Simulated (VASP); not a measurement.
Output of a VASP run:

File OSZICAR:
```
       N       E                     dE             d eps       ncg     rms          rms(c)
DAV:   1     0.219375202232E+03    0.21938E+03   -0.11273E+04  3544   0.842E+02
DAV:   2    -0.106369322573E+02   -0.23001E+03   -0.21101E+03  3778   0.254E+02
DAV:   3    -0.333613950257E+02   -0.22724E+02   -0.20214E+02  4988   0.864E+01
DAV:   4    -0.342902224114E+02   -0.92883E+00   -0.91703E+00  4072   0.174E+01
DAV:   5    -0.343100040966E+02   -0.19782E-01   -0.19757E-01  4444   0.273E+00    0.227E+01
DAV:   6    -0.551324991137E+02   -0.20822E+02   -0.10917E+02  5154   0.136E+02    0.547E+01
DAV:   7    -0.321832378982E+02    0.22949E+02   -0.85134E+01  5662   0.890E+01    0.135E+01
DAV:   8    -0.353637636560E+02   -0.31805E+01   -0.37514E+01  5470   0.750E+01    0.350E+01
DAV:   9    -0.350384517998E+02    0.32531E+00   -0.61773E+01  5318   0.639E+01    0.281E+01
DAV:  10    -0.311169520188E+02    0.39215E+01   -0.48863E+00  5426   0.334E+01    0.105E+01
DAV:  11    -0.310606823119E+02    0.56270E-01   -0.13386E+00  5040   0.107E+01    0.665E+00
DAV:  12    -0.310018941812E+02    0.58788E-01   -0.11455E+00  5346   0.138E+01    0.334E+00
DAV:  13    -0.310215705801E+02   -0.19676E-01   -0.95589E-02  5102   0.426E+00    0.208E+00
DAV:  14    -0.310502159262E+02   -0.28645E-01   -0.46951E-02  5124   0.377E+00    0.145E+00
DAV:  15    -0.310660404535E+02   -0.15825E-01   -0.23353E-02  4914   0.221E+00    0.925E-01
DAV:  16    -0.310667086620E+02   -0.66821E-03   -0.84419E-03  5360   0.179E+00    0.423E-01
DAV:  17    -0.310719912263E+02   -0.52826E-02   -0.40714E-03  5144   0.854E-01    0.241E-01
DAV:  18    -0.310763643404E+02   -0.43731E-02   -0.73660E-04  5032   0.279E-01    0.243E-01
DAV:  19    -0.310802063845E+02   -0.38420E-02   -0.68599E-04  4872   0.282E-01    0.135E-01
DAV:  20    -0.310824120673E+02   -0.22057E-02   -0.41323E-04  4726   0.143E-01    0.796E-02
DAV:  21    -0.310832717259E+02   -0.85966E-03   -0.23757E-04  4776   0.123E-01    0.330E-02
DAV:  22    -0.310834644504E+02   -0.19272E-03   -0.29835E-05  4016   0.394E-02    0.273E-02
DAV:  23    -0.310835159732E+02   -0.51523E-04   -0.58424E-06  3438   0.354E-02    0.953E-03
DAV:  24    -0.310835461465E+02   -0.30173E-04   -0.15126E-06  2742   0.122E-02    0.680E-03
DAV:  25    -0.310835659232E+02   -0.19777E-04   -0.93251E-07  2624   0.684E-03    0.446E-03
DAV:  26    -0.310835801496E+02   -0.14226E-04   -0.73894E-07  2676   0.359E-03    0.410E-03
DAV:  27    -0.310835852261E+02   -0.50766E-05   -0.36607E-07  2484   0.597E-03    0.209E-03
DAV:  28    -0.310835868583E+02   -0.16322E-05   -0.23034E-07  2504   0.325E-03    0.942E-04
DAV:  29    -0.310835868288E+02    0.29595E-07   -0.94226E-08  2464   0.183E-03
   1 F= -.31083587E+02 E0= -.31083758E+02  d E =0.514717E-03  mag=     6.6397
```

OUTCAR:
```
------------------------ aborting loop because EDIFF is reached ----------------------------------------
  FORCE on cell =-STRESS in cart. coord.  units (eV):
  Direction    XX          YY          ZZ          XY          YZ          ZX
  --------------------------------------------------------------------------------------
  Total       -6.6706594     -6.5566591     -3.0706485      0.3209455      0.6461218     -0.1165040
  in kB      -81.5698979    -80.1758845    -37.5483846      3.9245737      7.9008819     -1.4246300
  external PRESSURE =     -66.4313890 kB  Pullay stress =       0.0000000 kB
  volume of cell :      131.02
      direct lattice vectors                 reciprocal lattice vectors
     2.728000000  0.000000000  0.000000000     0.366568915  0.000000000  0.000000000
     0.000000000  2.728000000  0.000000000     0.000000000  0.366568915  0.000000000
     0.000000000  0.000000000 17.606000000     0.000000000  0.000000000  0.056798819
 POSITION                                       TOTAL-FORCE (eV/Angst)
 -----------------------------------------------------------------------------------
      2.61668      2.71640      7.91497         0.765996      0.268644     -1.466040
      2.68790      2.62087     11.56070         0.344805      0.368567     -0.540192
      1.38062      1.42903      6.02729        -0.168777     -0.120577      1.231395
      1.49879      1.41771      9.70916        -0.942024     -0.516634      0.774837
 -----------------------------------------------------------------------------------
    total drift:                               -0.002176     -0.001381      0.000091
  FREE ENERGIE OF THE ION-ELECTRON SYSTEM (eV)
  ---------------------------------------------------
  free  energy   TOTEN  =       -31.0835868288 eV

  energy  without entropy=      -31.0841015461  energy(sigma->0) =      -31.08375840

 total charge

# of ion       s       p       d       tot
------------------------------------------
    1        0.416   0.457   6.150   7.024
    2        0.402   0.311   6.130   6.843
    3        0.687   0.399   8.069   9.155
    4        0.729   0.675   8.064   9.468
--------------------------------------------------
tot          2.234   1.842  28.413  32.490

 magnetization (x)

# of ion       s       p       d       tot
------------------------------------------
    1        0.004   0.003   2.852   2.858
    2        0.008   0.004   2.930   2.942
    3       -0.009   0.001   0.308   0.299
    4       -0.021  -0.056   0.449   0.372
--------------------------------------------------
tot         -0.018  -0.048   6.539   6.472
```
(Selected blocks of OUTCAR.)

POSCAR:
```
FePt
1
    2.7280000000     0.0000000000     0.0000000000
    0.0000000000     2.7280000000     0.0000000000
    0.0000000000     0.0000000000    17.6060000000
Fe Pt
2 2
Direct
 -0.0408060000  -0.0042530000   0.4495610000
 -0.0146980000  -0.0392720000   0.6566340000
  0.5060930000   0.5238380000   0.3423430000
  0.5494110000   0.5196870000   0.5514690000
```

Write an INCAR and KPOINTS that could have produced this output.

One answer among several that fit: the input of the run itself, LDA (Ceperley-Alder, Perdew-Zunger), plane waves, VASP's LDA PAW potentials (set 64).

INCAR:
```
! general
SYSTEM  = FePt
PREC    = Accurate
ENCUT   = 300
LREAL   = .False.
LASPH   = .True.

! electronic loop
EDIFF   = 1E-6
NELM    = 100
ALGO    = Normal
LMAXMIX = 6

! smearing
ISMEAR  = 1
SIGMA   = 0.1

! spin
ISPIN   = 2

! ions
ISIF    = 2

! output
LWAVE   = .False.
LCHARG  = .False.
LORBIT  = 11
```

KPOINTS:
```
Automatic mesh
0
Gamma
8 8 1
0 0 0
```

POTCAR, in this order: Fe Pt (LDA.64 set). Program: vasp_std. The INCAR's line for the spin-polarised start is left out here.

At this cut-off the stress carries a Pulay error, which pulls relaxed volumes low. The cell holds a wide vacuum, so values per volume refer to the whole cell.  The run has a spin-polarised start.

The cell is a thin slab of L1₀ FePt with vacuum, alternating Fe and Pt layers. Its atoms were displaced from their ideal sites and not relaxed, hence the large forces.
